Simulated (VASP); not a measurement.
Calculation: PBEsol GGA, VASP's PBE PAW potentials (set 64) (plane waves; VASP).

VASP ran on this input.

File KPOINTS:
```
Automatic mesh
0
Gamma
4 6 6
0 0 0
```

### KPOINTS_OPT
```
k-points along high-symmetry lines
15
Line-mode
Reciprocal
  0.000000   0.000000   0.000000 ! GAMMA
  0.500000   0.500000   0.000000 ! S

  0.000000   0.000000   0.000000 ! GAMMA
  0.000000   0.000000   0.500000 ! Z

  0.000000   0.000000   0.000000 ! GAMMA
  0.500000   0.000000   0.000000 ! X

  0.000000   0.000000   0.000000 ! GAMMA
  0.000000   0.500000   0.000000 ! Y

  0.000000   0.000000   0.000000 ! GAMMA
  0.500000   0.000000   0.500000 ! U

  0.000000   0.000000   0.000000 ! GAMMA
  0.000000   0.500000   0.500000 ! T

  0.500000   0.500000   0.000000 ! S
  0.500000   0.500000   0.500000 ! R

  0.000000   0.000000   0.500000 ! Z
  0.500000   0.500000   0.500000 ! R
```

### INCAR
```
SYSTEM = Si
PREC = Accurate; ENCUT = 400; LREAL = .FALSE.
LASPH = .TRUE.
EDIFF = 1E-6; NELM = 100; ALGO = Normal
ISMEAR = 0; SIGMA = 0.05
GGA = PS
ISIF = 2
LWAVE = .TRUE.; LCHARG = .FALSE.; LORBIT = 11
```

POSCAR:
```
Si
1.0
  5.4655091320   0.0000000000   0.0000000000
  0.0000000000   3.8537688080   0.0000000000
  0.0000000000   0.0000000000   3.8373451605
Si
4
Cartesian
  5.4639416590   0.0000000000   0.0000000000
  1.3679447560   0.0000000000   1.9186725802
  2.7311870930   1.9268844040   1.9186725802
  4.1006993220   1.9268844040   0.0000000000
```

POTCAR, in this order: Si (PBE.64 set). Program: vasp_std.

Output

File OSZICAR:
```
       N       E                     dE             d eps       ncg     rms          rms(c)
DAV:   1     0.256863229554E+02    0.25686E+02   -0.52200E+03  1152   0.860E+02
DAV:   2    -0.211645865035E+02   -0.46851E+02   -0.42822E+02  1572   0.130E+02
DAV:   3    -0.233687215463E+02   -0.22041E+01   -0.21718E+01  1520   0.276E+01
DAV:   4    -0.234049837917E+02   -0.36262E-01   -0.36222E-01  1368   0.435E+00
DAV:   5    -0.234059245923E+02   -0.94080E-03   -0.94042E-03  1464   0.586E-01    0.694E+00
DAV:   6    -0.231038762911E+02    0.30205E+00   -0.14249E-01  1304   0.208E+00    0.418E+00
DAV:   7    -0.229657026118E+02    0.13817E+00   -0.27685E-01  1296   0.297E+00    0.242E-01
DAV:   8    -0.229667885165E+02   -0.10859E-02   -0.15288E-02  1364   0.835E-01    0.919E-02
DAV:   9    -0.229669155916E+02   -0.12708E-03   -0.49059E-04  1424   0.150E-01    0.777E-02
DAV:  10    -0.229669588637E+02   -0.43272E-04   -0.11491E-04  1320   0.677E-02    0.337E-02
DAV:  11    -0.229669592180E+02   -0.35434E-06   -0.24625E-06  1308   0.114E-02
   1 F= -.22966959E+02 E0= -.22966959E+02  d E =-.205057E-14
       N       E                     dE             ncg
       N       E                     dE             ncg
       N       E                     dE             ncg
```

**OUTCAR**
```
------------------------ aborting loop because EDIFF is reached ----------------------------------------
  FORCE on cell =-STRESS in cart. coord.  units (eV):
  Direction    XX          YY          ZZ          XY          YZ          ZX
  --------------------------------------------------------------------------------------
  Total       -0.5421283     -0.3234721     -0.0021057      0.0000000      0.0000000      0.0000000
  in kB      -10.7464623     -6.4121004     -0.0417415      0.0000000      0.0000000      0.0000000
  external PRESSURE =      -5.7334347 kB  Pullay stress =       0.0000000 kB
  volume of cell :       80.83
      direct lattice vectors                 reciprocal lattice vectors
     5.465509132  0.000000000  0.000000000     0.182965571  0.000000000  0.000000000
     0.000000000  3.853768808  0.000000000     0.000000000  0.259486246  0.000000000
     0.000000000  0.000000000  3.837345160     0.000000000  0.000000000  0.260596834
 POSITION                                       TOTAL-FORCE (eV/Angst)
 -----------------------------------------------------------------------------------
      5.46394      0.00000      0.00000         0.000707      0.000000      0.000000
      1.36794      0.00000      1.91867        -0.000707     -0.000000      0.000000
      2.73119      1.92688      1.91867         0.000707      0.000000      0.000000
      4.10070      1.92688      0.00000        -0.000707     -0.000000      0.000000
 -----------------------------------------------------------------------------------
    total drift:                                0.000000     -0.000000     -0.000000
  FREE ENERGIE OF THE ION-ELECTRON SYSTEM (eV)
  ---------------------------------------------------
  free  energy   TOTEN  =       -22.9669592180 eV

  energy  without entropy=      -22.9669592180  energy(sigma->0) =      -22.96695922

 total charge

# of ion       s       p       d       tot
------------------------------------------
    1        0.751   0.933   0.000   1.685
    2        0.751   0.933   0.000   1.685
    3        0.751   0.933   0.000   1.685
    4        0.751   0.933   0.000   1.685
--------------------------------------------------
tot          3.006   3.733   0.000   6.739
```
(Selected blocks of OUTCAR.)

OUTCAR:
```
 val. band max:        5.7323413358   @ k =   0.0000   0.0000   0.0000

 cond. band min:       6.2453894387   @ k =   0.2500   0.0000   0.0000


 Fermi energy:         5.9869980412

 k-point     1 :       0.0000    0.0000    0.0000
  band No.  band energies     occupation
      1      -6.2278      2.00000
      2      -2.1274      2.00000
      3      -2.1120      2.00000
      4       2.8466      2.00000
      5       2.9026      2.00000
      6       5.6761      2.00000
      7       5.6917      2.00000
      8       5.7323      2.00000
      9       6.2998      0.00000
     10       6.3633      0.00000
     11       8.1832      0.00000
     12       8.2216      0.00000

 k-point     2 :       0.2500    0.0000    0.0000
  band No.  band energies     occupation
      1      -5.9575      2.00000
      2      -3.8555      2.00000
      3      -0.0618      2.00000
      4       3.0903      2.00000
      5       3.1455      2.00000
      6       4.3328      2.00000
      7       4.8805      2.00000
      8       4.9281      2.00000
      9       6.2454      0.00000
     10       7.1466      0.00000
     11       7.6587      0.00000
     12       9.3608      0.00000

 k-point     3 :       0.5000    0.0000    0.0000
  band No.  band energies     occupation
      1      -5.1562      2.00000
      2      -5.1562      2.00000
      3       2.1552      2.00000
      4       2.1552      2.00000
      5       3.8018      2.00000
      6       3.8018      2.00000
      7       3.8546      2.00000
      8       3.8546      2.00000
      9       6.7668      0.00000
     10       6.7668      0.00000
     11       8.7205      0.00000
     12       8.7205      0.00000

 k-point     4 :       0.0000    0.1667    0.0000
  band No.  band energies     occupation
      1      -5.9873      2.00000
      2      -2.2625      2.00000
      3      -1.8510      2.00000
      4       1.8341      2.00000
      5       3.0946      2.00000
      6       4.0863      2.00000
...
```

The compound is Si in the diamond structure. This periodic cell stands for a (110) film stretched in its plane, along x and y, and free of stress along z. The band edges printed above are those of the 4×6×6 mesh, which misses the conduction band minimum: on the KPOINTS_OPT lines it lies at 6.157 eV, 0.86 of the way from Γ to T, giving a PBEsol gap of 0.425 eV.
